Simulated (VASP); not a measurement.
# How uniaxial stress along [001] changes CdTe (F-43m)

Wanted: the response of CdTe to uniaxial stress along [001], as a table, with a fit that predicts a row left out.

Program: VASP 6.6.1. Level of theory: LDA; plane waves and PAW (Cd, Te), in the first sound run; inputs show where later runs differ. Results are calculated unless marked as measured.

## 1. The structure

Symmetry: F-43m, No. 216, cubic system. The conventional cell has a = 6.481 Å, b = 6.481 Å, c = 6.481 Å, α = 90.00°, β = 90.00°, γ = 90.00°. Nearest to Cd lie 4 Te at 2.81 Å. Nearest to Te lie 4 Cd at 2.81 Å. Farther neighbours and most contacts between anions are not listed.

## 2. Relax the crystal, LDA

The series starts from the cell that this level prefers, so that zero strain is near zero stress.

This step took 2 runs in a row; the last is shown.

Level: LDA; plane waves and PAW (Cd, Te).

Input file INCAR:

```
SYSTEM = CdTe
PREC = Accurate
ENCUT = 450
EDIFF = 1E-07
NELM = 120
ISMEAR = 0
SIGMA = 0.02
LREAL = .FALSE.
ALGO = Normal
GGA = CA
NBANDS = 15
LASPH = .TRUE.
LORBIT = 11
LWAVE = .FALSE.
LCHARG = .FALSE.
KPAR = 16
IBRION = 2
NSW = 40
ISIF = 3
EDIFFG = -0.005
POTIM = 0.4
```

Input file POSCAR:

```
CdTe
1.0
    0.0000000000      3.2089821091      3.2089821091
    3.2089821091      0.0000000000      3.2089821091
    3.2089821091      3.2089821091      0.0000000000
Cd Te
1 1
Direct
    0.0000000000      0.0000000000      0.0000000000
    0.2500000000      0.2500000000      0.2500000000
```

Input file KPOINTS:

```
Automatic mesh
0
Gamma
8 8 8
0 0 0
```

PAW data sets: Cd and Te (LDA family, release 64).

The run is started by

```bash
mpirun -np 16 vasp_std
```

The program printed:

```text
[banner, memory and clock lines left out]
running   16 mpi-ranks, on    1 nodes
[...]
|                                                                             |
|           W    W    AA    RRRRR   N    N  II  N    N   GGGG   !!!           |
|           W    W   A  A   R    R  NN   N  II  NN   N  G    G  !!!           |
|           W    W  A    A  R    R  N N  N  II  N N  N  G       !!!           |
|           W WW W  AAAAAA  RRRRR   N  N N  II  N  N N  G  GGG   !            |
|           WW  WW  A    A  R   R   N   NN  II  N   NN  G    G                |
|           W    W  A    A  R    R  N    N  II  N    N   GGGG   !!!           |
|                                                                             |
|     For optimal performance we recommend to set                             |
|       NCORE = 2 up to number-of-cores-per-socket                            |
|     NCORE specifies how many cores store one orbital (NPAR=cpu/NCORE).      |
|     This setting can greatly improve the performance of VASP for DFT.       |
[...]
DAV:   4    -0.629292908154E+01   -0.35194E-01   -0.35191E-01  1298   0.418E+00
[...]
DAV:  11    -0.605062394989E+01   -0.39073E-05   -0.20771E-05  1089   0.409E-02    0.319E-02
DAV:  12    -0.605062297955E+01    0.97034E-06   -0.21116E-06   998   0.121E-02    0.158E-02
DAV:  13    -0.605062291535E+01    0.64203E-07   -0.55036E-07  1017   0.340E-03
   1 F= -.60506229E+01 E0= -.60506229E+01  d E =-.605062E+01
[...]
N       E                     dE             d eps       ncg     rms          rms(c)
DAV:   1    -0.605075524936E+01   -0.13227E-03   -0.24533E-03  1038   0.600E-01    0.856E-02
DAV:   2    -0.605063910093E+01    0.11615E-03   -0.29544E-04  1003   0.256E-01    0.277E-02
DAV:   3    -0.605062797634E+01    0.11125E-04   -0.24067E-05  1017   0.491E-02    0.231E-02
DAV:   4    -0.605062611640E+01    0.18599E-05   -0.28907E-06   989   0.124E-02    0.382E-03
DAV:   5    -0.605062602084E+01    0.95560E-07   -0.28256E-07   946   0.684E-03
   2 F= -.60506260E+01 E0= -.60506260E+01  d E =-.310550E-05
 trial-energy change:   -0.000003  1 .order   -0.000004   -0.000013    0.000004
 step:   0.6571(harm=  0.7447)  dis= 0.00000  next Energy=    -6.050627 (dE=-0.391E-05)
 reached required accuracy - stopping structural energy minimisation
```

The job ended after 3.4 s (16 MPI ranks of Intel Xeon 6975P-C (Granite Rapids), shared host; peak memory 3 GiB; 44 s of CPU time).

Lines that name or quote the potential files are left out of all logs, and their timing lines are given in words.

From OUTCAR (step 2):

```text
  Total        0.0051086      0.0051086      0.0051086      0.0000000     -0.0000000     -0.0000000
  in kB        0.1239534      0.1239534      0.1239534      0.0000000     -0.0000000     -0.0000000
  external PRESSURE =       0.1239534 kB  Pullay stress =       0.0000000 kB

 POSITION                                       TOTAL-FORCE (eV/Angst)
 -----------------------------------------------------------------------------------
      0.00000      0.00000      0.00000         0.000000     -0.000000     -0.000000
      1.60403      1.60403      1.60403        -0.000000      0.000000      0.000000
 -----------------------------------------------------------------------------------
    total drift:                                0.000000      0.000000      0.000000

  FREE ENERGIE OF THE ION-ELECTRON SYSTEM (eV)
  ---------------------------------------------------
  free  energy   TOTEN  =        -6.0506260208 eV

  energy  without entropy=       -6.0506260208  energy(sigma->0) =       -6.05062602

 reached required accuracy - stopping structural energy minimisation

[... 3 further parts left out ...]
[key lines of the parts left out:]
E-fermi :   2.5537
```

Numbers from this step:

| Property | Result |
| --- | --- |
| energy(sigma→0) of the program | -6.0506 eV |
| stress, compression positive | xx, yy, zz 0.01, 0.01, 0.01 GPa |
| volume | 66.032 Å³ |
| ionic steps | 2 |

## 3. Strain across the axis, LDA

One member in full: the axis is strained by -1.5 %, and the two directions across it are strained alike until their mean stress is under 0.012 GPa or five steps are spent.

This step took 3 runs, each at a new trial strain with the atoms of the one before; the last is shown.

Level: LDA; plane waves and PAW (Cd, Te); cell typed or built by script.

Edit INCAR of step 2 so:

```diff
@@ -15,7 +15,7 @@
 LCHARG = .FALSE.
-KPAR = 16
-IBRION = 2
-NSW = 40
-ISIF = 3
-EDIFFG = -0.005
-POTIM = 0.4
+KPAR = 4
+IBRION = 1
+NSW = 25
+ISIF = 2
+EDIFFG = -0.004
+POTIM = 0.3
```

Input file POSCAR:

```
CdTe
1.0
    0.0000000000      3.2279628300      3.1599384020
    3.2279628300      0.0000000000      3.1599384020
    3.2279628300      3.2279628300      0.0000000000
Cd Te
1 1
Direct
    0.0000000000      0.0000000000      0.0000000000
    0.2500000000      0.2500000000      0.2500000000
```

KPOINTS is that of step 2.

The run is started by

```bash
mpirun -np 4 vasp_std
```

The program printed:

```text
[banner, memory and clock lines left out]
running    4 mpi-ranks, on    1 nodes
[...]
LDA part: xc-table for (Slater(with rela. corr.)+CA(PZ))
 , standard interpolation
 POSCAR, INCAR and KPOINTS ok, starting setup
[...]
entering main loop
       N       E                     dE             d eps       ncg     rms          rms(c)
DAV:   1     0.972734889860E+02    0.97273E+02   -0.77830E+03  1770   0.933E+02
DAV:   2    -0.259589542258E+01   -0.99869E+02   -0.95574E+02  2078   0.242E+02
DAV:   3    -0.625647291033E+01   -0.36606E+01   -0.36535E+01  2141   0.486E+01
DAV:   4    -0.629187761381E+01   -0.35405E-01   -0.35402E-01  2669   0.425E+00
[...]
DAV:  11    -0.604927999362E+01   -0.37680E-05   -0.21008E-05  2365   0.420E-02    0.315E-02
DAV:  12    -0.604927904856E+01    0.94505E-06   -0.20560E-06  2004   0.125E-02    0.155E-02
DAV:  13    -0.604927898282E+01    0.65739E-07   -0.59414E-07  2190   0.367E-03
   1 F= -.60492790E+01 E0= -.60492790E+01  d E =-.604928E+01
 BRION: g(F)=  0.997E-47 g(S)=  0.000E+00
 reached required accuracy - stopping structural energy minimisation
```

Elapsed: 6.6 s, on 4 MPI ranks; peak memory 0.72 GiB; 23 s of CPU time.

Parts of OUTCAR (step 3):

```text
  Total       -0.0005043     -0.0005043      0.1526611      0.0000000      0.0000000      0.0000000
  in kB       -0.0122688     -0.0122688      3.7142676      0.0000000      0.0000000      0.0000000
  external PRESSURE =       1.2299100 kB  Pullay stress =       0.0000000 kB

 POSITION                                       TOTAL-FORCE (eV/Angst)
 -----------------------------------------------------------------------------------
      0.00000      0.00000      0.00000        -0.000000     -0.000000      0.000000
      1.61398      1.61398      1.57997         0.000000      0.000000      0.000000
 -----------------------------------------------------------------------------------
    total drift:                                0.000000      0.000000     -0.000000

  FREE ENERGIE OF THE ION-ELECTRON SYSTEM (eV)
  ---------------------------------------------------
  free  energy   TOTEN  =        -6.0492789828 eV

  energy  without entropy=       -6.0492789828  energy(sigma->0) =       -6.04927898

[... 1 part as in an earlier step ...]

[... 3 further parts left out ...]
[key lines of the parts left out:]
E-fermi :   2.6130
```

This run gave:

```
energy(sigma→0) of the program : -6.0493 eV
stress, compression positive   : xx, yy, zz 0.00, 0.00, 0.37 GPa
ionic steps                    : 1
```

## 4. Band edges, HSE06

Short lines in KPOINTS_OPT sample the zone centre along and across the axis, for masses, and the other valleys.

Level: HSE06; plane waves and PAW (Cd, Te); cell typed or built by script.

Input file INCAR:

```
SYSTEM = CdTe
PREC = Accurate
ENCUT = 450
EDIFF = 1E-06
NELM = 100
ISMEAR = 0
SIGMA = 0.02
LREAL = .FALSE.
ALGO = Normal
LHFCALC = .TRUE.
AEXX = 0.25
GGA = PE
HFSCREEN = 0.2
LASPH = .TRUE.
NBANDS = 14
PRECFOCK = Fast
LWAVE = .FALSE.
LCHARG = .FALSE.
KPAR = 4
```

POSCAR is that of step 3.

Input file KPOINTS:

```
Automatic mesh
0
Gamma
4 4 4
0 0 0
```

Input file KPOINTS_OPT:

```
Line mode
6
Line-mode
Reciprocal
  0.00000000   0.00000000   0.00000000
  0.02514599   0.02514599   0.00000000

  0.00000000   0.00000000   0.00000000
 -0.00000000  -0.02568731  -0.02568731

  0.31000000   0.31000000   0.00000000
  0.50000000   0.50000000   0.00000000

  0.00000000   0.31000000   0.31000000
  0.00000000   0.50000000   0.50000000

  0.45000000   0.45000000   0.45000000
  0.50000000   0.50000000   0.50000000

  0.45000000   0.00000000   0.00000000
  0.50000000   0.00000000   0.00000000

  0.42500000   0.42500000   0.00000000
  0.42500000   0.45068731   0.02568731

  0.50000000   0.50000000   0.50000000
  0.48183633   0.51816367   0.50000000
```

The run is started by

```bash
mpirun -np 4 vasp_std
```

The program printed:

```text
[banner, memory and clock lines left out]
running    4 mpi-ranks, on    1 nodes
[...]
|                                                                             |
|               ----> ADVICE to this user running VASP <----                  |
|                                                                             |
|     You enforced a specific xc type in the INCAR file but a different       |
|     [... a line on the potential file left out ...]
|     I HOPE YOU KNOW WHAT YOU ARE DOING!                                     |
|                                                                             |

 LDA part: xc-table for (Slater+PW92), standard interpolation
 found WAVECAR, reading the header
 POSCAR, INCAR and KPOINTS ok, starting setup
[...]
reading WAVECAR
 the WAVECAR file was read successfully
 initial charge from wavefunction
 entering main loop
       N       E                     dE             d eps       ncg     rms          rms(c)
DAV:   1    -0.599236235473E+01   -0.59924E+01   -0.18827E+00   364   0.139E+01    0.104E+01
DAV:   2    -0.598812539652E+01    0.42370E-02   -0.11179E-01   394   0.471E+00    0.684E+00
DAV:   3    -0.598397598183E+01    0.41494E-02   -0.16235E-02   424   0.168E+00    0.423E+00
DAV:   4    -0.598329554138E+01    0.68044E-03   -0.17454E-03   400   0.412E-01    0.253E+00
DAV:   5    -0.598313090005E+01    0.16464E-03   -0.28968E-04   388   0.130E-01    0.153E+00
DAV:   6    -0.598310515305E+01    0.25747E-04   -0.63989E-05   400   0.596E-02    0.927E-01
DAV:   7    -0.598310090979E+01    0.42433E-05   -0.82381E-06   394   0.243E-02    0.556E-01
DAV:   8    -0.598310122815E+01   -0.31837E-06   -0.22377E-06   358   0.133E-02
   1 F= -.59831012E+01 E0= -.59831012E+01  d E =-.340402E-14
 Start KPOINTS_OPT (optional k-point list driver)
k-point batch [1-13\48]
       N       E                     dE             ncg
DAV:   1     0.806552170808E+03   -0.23541E+03      364
DAV:   2    -0.947658065698E+03   -0.17542E+04      412
DAV:   3    -0.105736650225E+04   -0.10971E+03      406
DAV:   4    -0.105928257557E+04   -0.19161E+01      528
DAV:   5    -0.105929527494E+04   -0.12699E-01      382
DAV:   6    -0.105929543835E+04   -0.16341E-03      480
DAV:   7    -0.105929544027E+04   -0.19197E-05      298
DAV:   8    -0.105929544032E+04   -0.45055E-07      260
[...]
k-point batch [40-48\48]
       N       E                     dE             ncg
DAV:   1     0.264432667210E+04   -0.38984E+04      260
DAV:   2     0.155459999386E+04   -0.10897E+04      276
DAV:   3     0.149799982459E+04   -0.56600E+02      330
DAV:   4     0.149707937672E+04   -0.92045E+00      378
DAV:   5     0.149707354234E+04   -0.58344E-02      306
DAV:   6     0.149707350591E+04   -0.36423E-04      366
DAV:   7     0.149707350551E+04   -0.40566E-06      210
```

Wall time 2.7 min (4 MPI ranks); peak memory 1.2 GiB.

OUTCAR, selected parts (step 4):

```text
  LATTYP: Found a body centered tetragonal cell.
 ALAT       =     4.5650288130
 C/A-ratio  =     1.3844111533

 Subroutine GETGRP returns: Found  8 space group operations
 (whereof  8 operations were pure point group operations)

The static configuration has the point symmetry D_2d.

 Found     13 irreducible k-points:

   k-points           NKPTS =     13   k-points in BZ     NKDIM =     64   number of bands    NBANDS=     14

   dimension x,y,z NGX =    32 NGY =   32 NGZ =   32
   dimension x,y,z NGXF=    64 NGYF=   64 NGZF=   64

   ENCUT  =  450.0 eV  33.07 Ry    5.75 a.u.   7.81  7.81  7.90*2*pi/ulx,y,z

   NELECT =      18.0000    total number of electrons

  exchange ACFDT corr.  =         0.00000000  see jH, gK, PRB 81, 115126

 E-fermi :   2.3843

 k-point     1 :       0.0000    0.0000    0.0000
  band No.  band energies     occupation
    ...
      5      -7.2042      2.00000
      6      -7.2014      2.00000
      7       2.2126      2.00000
      8       2.2126      2.00000
      9       2.2850      2.00000
     10       3.9258      0.00000
     11       7.7101      0.00000
     12       7.7105      0.00000
     13       7.7105      0.00000
     14      10.8382      0.00000

 k-point     2 :       0.2500    0.0000    0.0000
  band No.  band energies     occupation
    ...
      5      -7.2034      2.00000
      6      -7.2018      2.00000
      7      -0.7163      2.00000
      8       1.7116      2.00000
      9       1.7964      2.00000
     10       5.1240      0.00000
     11       8.2723      0.00000
     12       8.3187      0.00000
     13       8.6111      0.00000
     14      11.4797      0.00000

 POSITION                                       TOTAL-FORCE (eV/Angst)
 -----------------------------------------------------------------------------------
      0.00000      0.00000      0.00000         0.000000      0.000000     -0.000000
      1.61398      1.61398      1.57997        -0.000000     -0.000000      0.000000
 -----------------------------------------------------------------------------------
    total drift:                               -0.000001     -0.000001     -0.000008

  FREE ENERGIE OF THE ION-ELECTRON SYSTEM (eV)
  ---------------------------------------------------
  free  energy   TOTEN  =        -5.9831012282 eV

  energy  without entropy=       -5.9831012282  energy(sigma->0) =       -5.98310123

[... 1 part as in an earlier step ...]

[... 7 further parts left out ...]
```

Numbers from this step:

| Item | Value |
| --- | --- |
| energy(sigma→0) of the program | -5.9831 eV |

## 5. All members

Hybrid runs start from orbitals of a short LDA run, not shown.

Runs beyond LDA use the data sets made with LDA; this shifts their levels slightly, and their total energies have another zero.

The other members went through these steps as far as the tables show, with the same cutoff and, step by step, the same mesh; 42 runs are not shown. The session took 1.8 core hours (wall time by ranks) on a shared machine.

```tsv
strain along the axis (%)	strain across the axis (%)	stress along the axis, tension positive (GPa)	energy above the unstrained row (meV/atom)	gap on the mesh, LDA (eV)
-2.000	0.829	-0.486	1.121	0.592
-1.500	0.620	-0.371	0.650	0.605
-1.000	0.414	-0.252	0.315	0.618
-0.500	0.208	-0.128	0.090	0.631
0	0.000	-0.003	0.000	0.644
0.500	-0.199	0.131	0.049	0.633
1.000	-0.401	0.267	0.230	0.621
1.500	-0.601	0.404	0.542	0.609
2.000	-0.800	0.546	1.008	0.597
```

Slopes at zero strain, from cubics through all rows: strain ratio -0.407, stress over strain 26 GPa.

Band edges at HSE06, counted from the valence-band top at Γ, with one row partly withheld:

```tsv
strain along the axis (%)	gap (eV)	conduction band at Γ (eV)	Δ or X valley along z (eV)	Δ or X valley along x (eV)	L valley along [111] (eV)	L valley along [-111] (eV)	second valence level below the top (eV)	third valence level below the top (eV)
-2.000	1.627	1.628	3.078	3.198	2.614	2.614	0.095	0.095
-1.500	1.641	1.641	3.116	3.205	2.631	2.631	0.072	0.072
-1.000	1.654	1.654	3.155	3.212	2.648	2.648	0.049	0.049
-0.500	?	?	3.191	3.220	2.664	2.664	0.025	0.025
0	1.681	1.681	3.229	3.229	2.680	2.680	0.000	0.000
0.500	1.669	1.669	3.242	3.214	2.671	2.671	0.000	0.025
1.000	1.657	1.657	3.256	3.198	2.659	2.659	0.000	0.051
1.500	1.644	1.645	3.269	3.183	2.647	2.647	0.000	0.077
2.000	1.631	1.632	3.283	3.167	2.634	2.634	0.000	0.104
```

Conduction masses, in electron masses:

```tsv
strain along the axis (%)	conduction mass at Γ, along the axis	conduction mass at Γ, across it
-2.000	0.101	0.102
-1.500	0.102	0.102
-1.000	0.101	0.102
-0.500	0.102	0.102
0	0.102	0.102
0.500	0.102	0.101
1.000	0.101	0.101
1.500	0.101	0.101
2.000	0.101	0.101
```

## 6. Working out the slope

The quantity to fit is the conduction level at Γ above the mean of the three top valence levels at HSE06: 1.691, 1.689, 1.687, 1.681, 1.678, 1.674, 1.670, 1.666 eV in the rows shown.

Fitting a parabola to the 8 known rows (e: strain in %) gives E = − 6.03e-4 e² − 0.006240 e + 1.681 in eV; the residuals are 7.0e-5 eV r.m.s.

For the withheld row, e = -0.5, the fit gives 1.6840 eV.

## 7. Checking the prediction

The calculation gives 1.6839 eV, so the prediction is 0.0001 eV too high.

## 8. Results

```yaml
poisson_ratio: 0.407
young_s_modulus_along_the_axis: 26 GPa
gap_of_the_unstrained_cell_hse06: 1.68 eV
slope_at_zero_strain_of_the_conduction_level_at_gamma_above_the_mean_of_the_three_top_valence_levels_hse06: -6 meV per %
error_of_the_predicted_row: 0.1 meV
valence_shear_potential_b_hse06: 1.18 eV
```

**Reading.** As a check, the curvature of the energy gives 26 GPa for the same modulus (energy per volume = E/2 × strain²), 1 % from the slope of the stress. At HSE06 the lowest conduction valley is Γ throughout, and the gap runs between 1.63 and 1.68 eV. Without spin-orbit coupling the three valence levels split by 3|b| times the difference of the strains; the rows within 1 % give |b| = 1.18 eV. Hole masses are left out throughout, since the top bands are degenerate or cross in many series; of conduction masses, those of the Γ, L and (for Si and Ge under (001) strain) Δ valleys are kept where they change by under an eighth between rows. HSE06 ran on a coarser mesh than the semilocal levels. Spin-orbit coupling is left out at HSE06, so the valence splittings there lack it. Δ or X levels are the lowest on their line, refined by a parabola unless they lie at X; the gap is read from all points sampled and can differ from the lowest valley by some meV, or by tens of meV where strain moves the valence top off Γ. Temperature, zero-point motion and excitons are left out.

[Lines on the potential files, build, host, timing and source positions are cut from VASP's logs without a mark.]

[Logs are printed without paths, hosts, clocks, repeated set-up lines and the standing remarks that a program may print on its own settings, such as how far it seeks lower states.]

[Hosts, paths, dates, database ids (printed as entryN), source tags and the programs' standing remarks are cut or masked in the printed files.]

[In band tables of VASP the shares of atoms and orbitals are scaled to a sum of 1 inside the atoms' spheres.]
